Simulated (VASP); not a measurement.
Si4I, 10 atoms in the cell. The cell holds a slab with vacuum, 10 atoms: a = 3.867 Å, b = 3.867 Å, c = 20.181 Å, α = 90.00°, β = 90.00°, γ = 120.00°. The cell was built by a generator and needn't be a form met in nature.

- Program: VASP 6.6.1
- Task: work function
- Functional: PBE
- Potentials or basis: VASP PAW PBE potentials, release 64 (Si, I)
- Cutoff: 520 eV
- k mesh: 8 × 8 × 1
- Occupations: gaussian, width 0.03 eV
- Spin: no spin polarisation
- Dipole correction: yes
- Further INCAR settings: ALGO = Normal; EDIFF = 1e-07

Potentials or basis: VASP PAW PBE potentials, release 64 (Si, I).

Command:

```sh
$ cat potpaw_PBE.64/Si/POTCAR potpaw_PBE.64/I/POTCAR > POTCAR
$ mpirun -np 4 vasp_std > vasp.out
```

Hardware: 4 MPI ranks on AMD EPYC 7R43 64-Core Processor (Zen 3), with other jobs on the host.

Problem. How long does it take, and how much memory?

Solution. Wall time 79 s on 4 MPI ranks on AMD EPYC 7R43 64-Core Processor (Zen 3) (shared host), peak memory 0.33 GiB a rank. Counts: scf iterations 20, k points 10.
